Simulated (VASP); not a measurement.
VASP runs on Hf$_{3}$N$_{4}$ (space group I-43d) share one base input (PBE0 hybrid, plane waves, VASP's PBE PAW potentials (set 64)) and change the settings named in each case.

**INCAR**
```
AEXX = 0.25
ALGO = Normal
EDIFF = 1E-6
ENCUT = 400
GGA = PE
HFRCUT = -1
ISIF = 2
ISMEAR = 0
ISYM = 3
LASPH = .TRUE.
LCHARG = .FALSE.
LHFCALC = .TRUE.
LMAXMIX = 6
LREAL = Auto
LWAVE = .FALSE.
NELM = 100
PREC = Accurate
PRECFOCK = Fast
SIGMA = 0.01
SYSTEM = Hf3N4
```

POSCAR:
```
Hf3N4
5.7032090
 -0.5773502251   0.5773502251   0.5773502251
  0.5773502251  -0.5773502251   0.5773502251
  0.5773502251   0.5773502251  -0.5773502251
Hf N
6 8
Cart
 -0.2886751126   0.4330126688   0.5773502251
  0.1443375563   0.5773502251   0.2886751126
  0.2886751126   0.1443375563   0.5773502251
  0.4330126688   0.5773502251  -0.2886751126
  0.5773502251  -0.2886751126   0.4330126688
  0.5773502251   0.2886751126   0.1443375563
  0.0771686311   0.6545188562  -0.0771686311
  0.3658437436   0.2115064815  -0.2115064815
  0.5001815940   0.5001815940   0.5001815940
  0.2115064815  -0.2115064815   0.3658437436
  0.6545188562  -0.0771686311   0.0771686311
 -0.2115064815   0.3658437436   0.2115064815
 -0.0771686311   0.0771686311   0.6545188562
  0.2115064815   0.2115064815   0.2115064815
```

### KPOINTS
```
K-points
0
G
3 3 3
0 0 0
```

POTCAR, in this order: Hf_pv N (PBE.64 set). Program: vasp_std.

Problem. The input is changed, and against the base run the energy per atom (σ→0) rises by 0.003 eV/atom; the pressure falls by 26.67 GPa; the largest force rises by 0.014 eV/Å; the band gap drops by 0.03 eV. Name the change that produced these shifts.
(A) ENCUT = 280
(B) KPOINTS 2×2×2 Γ-centred mesh
(C) HFRCUT removed, HFSCREEN = 0.2

Solution. A, ENCUT = 280

At this cut-off the stress carries a Pulay error, which pulls relaxed volumes low. Unless said otherwise, spin-orbit coupling is left out, though it shifts the bands of the heavy elements here.

The structure comes from a computed database's Hf3N4 entry. The cell was not relaxed at this level.
